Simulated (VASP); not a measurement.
# Al2Pt: interstitial N from one void to a neighbouring one

Aim: the barrier for one hop in Al2Pt: interstitial N from one void to a neighbouring one. The start is a cell from a database of measured crystal structures.

Program: VASP 6.6.1. Level of theory: PBEsol; plane waves and PAW (Pt, Al), in the first sound run; inputs show where later runs differ. Results are calculated unless marked as measured.

The database entry behind the starting cell differs from later determinations by our own check (0.1 to 0.3 % short, probably kX units), so it need not match the best structure at ambient conditions.

## Step 1: The host crystal

It takes space group Fm-3m (No. 225, cubic). Conventional cell: a = 5.910 Å, b = 5.910 Å, c = 5.910 Å, α = 90.00°, β = 90.00°, γ = 90.00°. Nearest to Pt lie 8 Al at 2.56 Å. Nearest to Al lie 4 Pt at 2.56 Å. Farther neighbours are not listed.

As a file:

```
Pt Al
1.0
     0.00000    2.95500    2.95500
     2.95500    0.00000    2.95500
     2.95500    2.95500    0.00000
Pt Al
1 2
Direct
  0.00000 0.00000 0.00000
  0.75000 0.75000 0.75000
  0.25000 0.25000 0.25000
```

## Step 2: Relax the host

Cell and atoms are relaxed first, so that later runs start from this functional's own cell.

INCAR

```
SYSTEM = Al2Pt
PREC = Accurate
ENCUT = 400
EDIFF = 1E-06
NELM = 120
ISMEAR = 1
SIGMA = 0.15
LREAL = .FALSE.
ALGO = Normal
GGA = PS
NBANDS = 14
LASPH = .TRUE.
LORBIT = 11
LWAVE = .FALSE.
LCHARG = .FALSE.
KPAR = 3
IBRION = 2
NSW = 40
ISIF = 3
EDIFFG = -0.02
POTIM = 0.4
```

POSCAR

```
Al2Pt
1.0
    0.0000000000      2.9550000000      2.9550000000
    2.9550000000      0.0000000000      2.9550000000
    2.9550000000      2.9550000000      0.0000000000
Pt Al
1 2
Direct
    0.0000000000      0.0000000000      0.0000000000
    0.7500000000      0.7500000000      0.7500000000
    0.2500000000      0.2500000000      0.2500000000
```

KPOINTS

```
Automatic mesh
0
Gamma
7 7 7
0 0 0
```

The projector-augmented-wave data sets are Pt and Al (PBE family, release 64).

Run with:

```console
mpirun -np 3 vasp_std
```

The log of the run:

```text
[banner, memory and clock lines left out]
running    3 mpi-ranks, on    1 nodes
 distrk:  each k-point on    1 cores,    3 groups
 distr:  one band on    1 cores,    1 groups

 POSCAR found type information on POSCAR PtAl
 POSCAR found :  2 types and       3 ions
|                                                                             |
|               ----> ADVICE to this user running VASP <----                  |
|                                                                             |
|     You enforced a specific xc type in the INCAR file but a different       |
|     [... a line on the potential file left out ...]
|     I HOPE YOU KNOW WHAT YOU ARE DOING!                                     |
|                                                                             |

 LDA part: xc-table for (Slater+PW92), standard interpolation
 POSCAR, INCAR and KPOINTS ok, starting setup
 FFT: planning ... GRIDC
 FFT: planning ... GRID_SOFT
 FFT: planning ... GRID
 WAVECAR not read
 entering main loop
       N       E                     dE             d eps       ncg     rms          rms(c)
DAV:   1     0.368472113445E+02    0.36847E+02   -0.57004E+03   576   0.776E+02
DAV:   2    -0.170623578787E+02   -0.53910E+02   -0.48634E+02   670   0.152E+02
DAV:   3    -0.184042124108E+02   -0.13419E+01   -0.13362E+01   722   0.231E+01
DAV:   4    -0.184136672770E+02   -0.94549E-02   -0.94538E-02   662   0.237E+00
DAV:   5    -0.184138223456E+02   -0.15507E-03   -0.15507E-03   730   0.310E-01    0.887E+00
DAV:   6    -0.178866879740E+02    0.52713E+00   -0.22825E+00   620   0.140E+01    0.219E+00
DAV:   7    -0.177915054413E+02    0.95183E-01   -0.17804E-01   584   0.405E+00    0.165E+00
DAV:   8    -0.177533513521E+02    0.38154E-01   -0.33145E-02   686   0.151E+00    0.263E-01
DAV:   9    -0.177531228330E+02    0.22852E-03   -0.16124E-03   668   0.349E-01    0.167E-01
DAV:  10    -0.177531772081E+02   -0.54375E-04   -0.19802E-04   658   0.113E-01    0.193E-02
DAV:  11    -0.177531726912E+02    0.45168E-05   -0.15261E-05   716   0.382E-02    0.821E-03
DAV:  12    -0.177531727921E+02   -0.10089E-06   -0.14703E-06   492   0.830E-03
   1 F= -.17753173E+02 E0= -.17751957E+02  d E =-.177532E+02
 curvature:   0.00 expect dE= 0.000E+00 dE for cont linesearch  0.000E+00
 trial: gam= 0.00000 g(F)=  0.114E-45 g(S)=  0.359E-02 ort = 0.000E+00 (trialstep = 0.100E+01)
 search vector abs. value=  0.359E-02
 bond charge predicted
       N       E                     dE             d eps       ncg     rms          rms(c)
DAV:   1    -0.177758479116E+02   -0.22675E-01   -0.28625E-01   608   0.507E+00    0.950E-01
DAV:   2    -0.177553436732E+02    0.20504E-01   -0.97921E-02   626   0.307E+00    0.262E-01
DAV:   3    -0.177539339754E+02    0.14097E-02   -0.46733E-03   620   0.678E-01    0.731E-02
DAV:   4    -0.177537923223E+02    0.14165E-03   -0.47384E-04   620   0.114E-01    0.269E-02
DAV:   5    -0.177537916933E+02    0.62893E-06   -0.59693E-05   668   0.746E-02    0.173E-02
DAV:   6    -0.177537937643E+02   -0.20710E-05   -0.11094E-05   602   0.270E-02    0.190E-03
DAV:   7    -0.177537936981E+02    0.66175E-07   -0.24154E-07   304   0.446E-03
   2 F= -.17753794E+02 E0= -.17752493E+02  d E =-.620906E-03
 trial-energy change:   -0.000621  1 .order   -0.000536   -0.003593    0.002522
 step:   0.6075(harm=  0.5876)  dis= 0.00000  next Energy=   -17.754283 (dE=-0.111E-02)
 bond charge predicted
       N       E                     dE             d eps       ncg     rms          rms(c)
DAV:   1    -0.177576848573E+02   -0.38911E-02   -0.44050E-02   608   0.199E+00    0.363E-01
DAV:   2    -0.177545233482E+02    0.31615E-02   -0.14898E-02   620   0.120E+00    0.100E-01
DAV:   3    -0.177543168562E+02    0.20649E-03   -0.68050E-04   608   0.258E-01    0.316E-02
DAV:   4    -0.177542911273E+02    0.25729E-04   -0.69242E-05   614   0.431E-02    0.109E-02
DAV:   5    -0.177542906656E+02    0.46169E-06   -0.88196E-06   650   0.286E-02
   3 F= -.17754291E+02 E0= -.17753022E+02  d E =-.111787E-02
 curvature:  -0.29 expect dE=-0.735E-06 dE for cont linesearch -0.735E-06
 trial: gam=-0.02572 g(F)=  0.394E-47 g(S)=  0.251E-05 ort = 0.949E-04 (trialstep = 0.922E+00)
 search vector abs. value=  0.185E-08
 reached required accuracy - stopping structural energy minimisation
```

It took 5.8 s on 3 MPI ranks of Intel Xeon 6975P-C (Granite Rapids), shared host; peak memory 0.46 GiB.

Lines that name or quote the potential files are left out of all logs, and their timing lines are given in words.

Parts of OUTCAR (step 2):

```text
ion  position               nearest neighbor table
   1  0.000  0.000  0.000-   2 2.56   2 2.56   2 2.56   2 2.56   3 2.56   3 2.56   3 2.56   3 2.56

  LATTYP: Found a face centered cubic cell.
 ALAT       =     5.9100000000

 Subroutine GETGRP returns: Found 48 space group operations
 (whereof 48 operations were pure point group operations)

The static configuration has the point symmetry O_h .

 Found     20 irreducible k-points:

   k-points           NKPTS =     20   k-points in BZ     NKDIM =     20   number of bands    NBANDS=     14

   dimension x,y,z NGX =    28 NGY =   28 NGZ =   28
   dimension x,y,z NGXF=    56 NGYF=   56 NGZF=   56

   ENCUT  =  400.0 eV  29.40 Ry    5.42 a.u.   6.81  6.81  6.81*2*pi/ulx,y,z

   NELECT =      16.0000    total number of electrons

 k-points in reciprocal lattice and weights: Automatic mesh
   0.00000000  0.00000000  0.00000000       0.003
   0.14285714  0.00000000  0.00000000       0.023
   0.28571429  0.00000000  0.00000000       0.023
   0.42857143  0.00000000  0.00000000       0.023
   0.14285714  0.14285714  0.00000000       0.017
   0.28571429  0.14285714  0.00000000       0.070
   0.42857143  0.14285714  0.00000000       0.070
  -0.42857143  0.14285714  0.00000000       0.070
  -0.28571429  0.14285714  0.00000000       0.070
[...]
-0.42857143  0.42857143  0.14285714       0.070
  -0.28571429  0.42857143  0.14285714       0.070

 average (electrostatic) potential at core
       1 -66.4249       2 -72.0425       3 -72.0425

 E-fermi :   7.8550

 k-point     1 :       0.0000    0.0000    0.0000
  band No.  band energies     occupation
    ...
      2       2.7758      2.00000
      3       2.7758      2.00000
      4       2.7758      2.00000
      5       4.1363      2.00000
      6       4.1363      2.00000
      7      10.9228      0.00000
      8      11.6745      0.00000
      9      11.6745      0.00000
     10      11.6745      0.00000
     11      13.3407      0.00000
    ...

 k-point     2 :       0.1429    0.0000    0.0000
  band No.  band energies     occupation
    ...
      2       2.6179      2.00000
      3       2.8657      2.00000
      4       2.8657      2.00000
      5       4.1092      2.00000
      6       4.1092      2.00000
      7       9.1396     -0.00000
      8      11.0083      0.00000
      9      11.0083      0.00000
     10      11.3042      0.00000
     11      13.7257      0.00000
    ...

 k-point     3 :       0.2857    0.0000    0.0000
  band No.  band energies     occupation
    ...
      3       3.0293      2.00000
      4       3.0293      2.00000
      5       4.1440      2.00000
      6       4.1440      2.00000
      7       6.3222      2.00000
      8       9.8732     -0.00000
      9       9.8732     -0.00000
     10      11.7245      0.00000
     11      13.2602      0.00000
     12      13.2878      0.00000
    ...

  Total       -0.0080599     -0.0080599     -0.0080599      0.0000000      0.0000000      0.0000000
  in kB       -0.2520291     -0.2520291     -0.2520291      0.0000000      0.0000000      0.0000000
  external PRESSURE =      -0.2520291 kB  Pullay stress =       0.0000000 kB

  energy-cutoff  :      400.00
  volume of cell :       51.24
      direct lattice vectors                 reciprocal lattice vectors
    -0.000000000  2.947952949  2.947952949    -0.169609220  0.169609220  0.169609220
     2.947952949  0.000000000  2.947952949     0.169609220 -0.169609220  0.169609220
     2.947952949  2.947952949  0.000000000     0.169609220  0.169609220 -0.169609220

 POSITION                                       TOTAL-FORCE (eV/Angst)
 -----------------------------------------------------------------------------------
      0.00000      0.00000      0.00000        -0.000000     -0.000000     -0.000000
      4.42193      4.42193      4.42193        -0.000000     -0.000000      0.000000
      1.47398      1.47398      1.47398         0.000000      0.000000     -0.000000
 -----------------------------------------------------------------------------------
    total drift:                                0.000000      0.000000      0.000000

  FREE ENERGIE OF THE ION-ELECTRON SYSTEM (eV)
  ---------------------------------------------------
  free  energy   TOTEN  =       -17.7542906656 eV

  energy  without entropy=      -17.7504844143  energy(sigma->0) =      -17.75302192

 reached required accuracy - stopping structural energy minimisation

 total charge
# of ion       s       p       d       tot
------------------------------------------
    1        0.835   0.728   8.164   9.728
    2        0.401   0.365   0.000   0.766
    3        0.401   0.365   0.000   0.766
--------------------------------------------------
tot          1.637   1.458   8.164  11.260

[... 3 further parts left out ...]
```

CONTCAR:

```
Al2Pt
   1.00000000000000
    -0.0000000000000000    2.9479529488296170    2.9479529488296170
     2.9479529488296170    0.0000000000000000    2.9479529488296170
     2.9479529488296170    2.9479529488296170    0.0000000000000000
  Pt              Al
     1     2
Direct
     0.0000000000000000    0.0000000000000000    0.0000000000000000
     0.7500000000000000    0.7500000000000000    0.7500000000000000
     0.2500000000000000    0.2500000000000000    0.2500000000000000
```

The k-mesh is coarse for a metal. The PAW data sets were made with PBE, which is usual practice but a small mismatch for other functionals. The run keeps the 48 symmetry operations of its start, so it cannot find a distortion of lower symmetry.

Step by step:

| step | energy less that of the first step (eV) | largest force (eV/Å) | pressure (GPa) | volume (Å³) |
| --- | --- | --- | --- | --- |
| 1 | 0.0000 | 0.0000 | -0.95 | 51.61 |
| 2 | -0.0006 | 0.0000 | 0.67 | 51.00 |
| 3 | -0.0011 | 0.0000 | -0.03 | 51.24 |

| conventional cell, symmetrised | before | after | change |
| --- | --- | --- | --- |
| a (Å) | 5.910 | 5.896 | -0.2 % |
| b (Å) | 5.910 | 5.896 | -0.2 % |
| c (Å) | 5.910 | 5.896 | -0.2 % |
| volume (Å³/atom) | 17.20 | 17.08 | -0.7 % |

The relaxed structure:

```xyz
3
Lattice="0.0000 2.9480 2.9480 2.9480 0.0000 2.9480 2.9480 2.9480 0.0000" Properties=species:S:1:pos:R:3 pbc="T T T"
Pt    0.0000    0.0000    0.0000
Al    4.4219    4.4219    4.4219
Al    1.4740    1.4740    1.4740
```

This step gave:

```
electronic cycles                               : 24
electrons                                       : 16
free energy (TOTEN)                             : -17.75 eV
energy at zero smearing                         : -17.75 eV
Fermi energy                                    : 7.855 eV
labelled metallic, from the levels on this mesh : yes
```

The run ended after 3 ionic steps, 0.001 eV below its first step, once forces and stress met EDIFFG = -0.02.

[end of part 1 of 5]

[Lines on the potential files, build, host, timing and source positions are cut from VASP's logs without a mark.]

[Logs are printed without paths, hosts, clocks, repeated set-up lines and the standing remarks that a program may print on its own settings, such as how far it seeks lower states.]

[Hosts, paths, dates, database ids (printed as entryN), source tags and the programs' standing remarks are cut or masked in the printed files.]

[Runs that stopped without an error message from VASP are left out.]
